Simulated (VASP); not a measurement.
VASP runs on PbO (atoms displaced from the space group 29 structure) share one base input (PBEsol GGA, plane waves, VASP's PBE PAW potentials (set 64)) and change the settings named in each case.

File POSCAR:
```
PbO
1
    5.7907900000     0.0000000000     0.0000000000
    0.0000000000     5.9551200000     0.0000000000
    0.0000000000     0.0000000000     5.4517000000
Pb O
4 4
Direct
  0.4874030000   0.2674340000   0.7570700000
  0.5192330000   0.7173540000   0.2578150000
  0.0184230000   0.2736670000   0.2434890000
  0.9693490000   0.7298610000   0.7402400000
  0.1150690000   0.3756360000   0.8773030000
  0.8890730000   0.6164630000   0.3569890000
  0.3862950000   0.3954770000   0.3711090000
  0.6151550000   0.6241070000   0.8741040000
```

### INCAR
```
! general
SYSTEM  = PbO
PREC    = Accurate
ENCUT   = 400   ! plane-wave cut-off (eV)
LREAL   = F   ! projection in real space or not
LASPH   = T

! electronic loop
EDIFF   = 1E-6   ! SCF stop (eV)
NELM    = 100   ! most electronic steps
ALGO    = Normal   ! blocked Davidson
LMAXMIX = 4   ! l cut-off of mixed one-centre charges

! smearing
ISMEAR  = -1   ! Fermi-Dirac
SIGMA   = 0.01   ! width (eV)

! functional
GGA     = PS   ! PBEsol

! ions
ISIF    = 2

! output
LWAVE   = F
LCHARG  = F
```

**KPOINTS**
```
Automatic mesh
0
Gamma
3 3 3
0 0 0
```

POTCAR, in this order: Pb_d O (PBE.64 set). Program: vasp_std.

```csv
change,E(σ→0) (eV/atom),pressure (GPa),largest force (eV/Å)
base run,-5.6356,-6.33,1.577
"GGA removed, POTCAR Pb_d O (LDA.64 set)",-5.9712,-8.33,1.829
"GGA_COMPAT = .FALSE., LNONCOLLINEAR = .TRUE., LSORBIT = .TRUE., MAGMOM = 0.0 0.0 0.0 0.0 0.0 0.0 0.0 0.0 0.0 0.0 0.0 0.0 0.0 0.0 0.0 0.0 0.0 0.0 0.0 0.0 0.0 0.0 0.0 0.0, program vasp_ncl",-5.8268,?,?
KPOINTS 5×5×5 Γ-centred mesh,-5.6362,?,?
```

### Question
Fill in the missing entries.

### Answer

- KPOINTS 5×5×5 Γ-centred mesh, pressure (GPa): -6.34
- KPOINTS 5×5×5 Γ-centred mesh, largest force (eV/Å): 1.573
- GGA_COMPAT = .FALSE., LNONCOLLINEAR = .TRUE., LSORBIT = .TRUE., MAGMOM = 0.0 0.0 0.0 0.0 0.0 0.0 0.0 0.0 0.0 0.0 0.0 0.0 0.0 0.0 0.0 0.0 0.0 0.0 0.0 0.0 0.0 0.0 0.0 0.0, program vasp_ncl, pressure (GPa): -6.44
- GGA_COMPAT = .FALSE., LNONCOLLINEAR = .TRUE., LSORBIT = .TRUE., MAGMOM = 0.0 0.0 0.0 0.0 0.0 0.0 0.0 0.0 0.0 0.0 0.0 0.0 0.0 0.0 0.0 0.0 0.0 0.0 0.0 0.0 0.0 0.0 0.0 0.0, program vasp_ncl, largest force (eV/Å): 1.574

Energies of different potentials or functionals have different zeros.  Unless said otherwise, spin-orbit coupling is left out, though it shifts the bands of the heavy elements here. At 400 eV the pressure can carry a Pulay error.

Left out are runs that ran out of time, are held back, or changed the cell or the kind of run, fixed moments of cells without a moment, rows past the twelfth, gaps on odd meshes, pressures of charged cells and columns that move by less than the noise.

The structure comes from a computed database's PbO entry; how it stands against other phases isn't given here. The cell was not relaxed at this level, its atoms were moved at random.
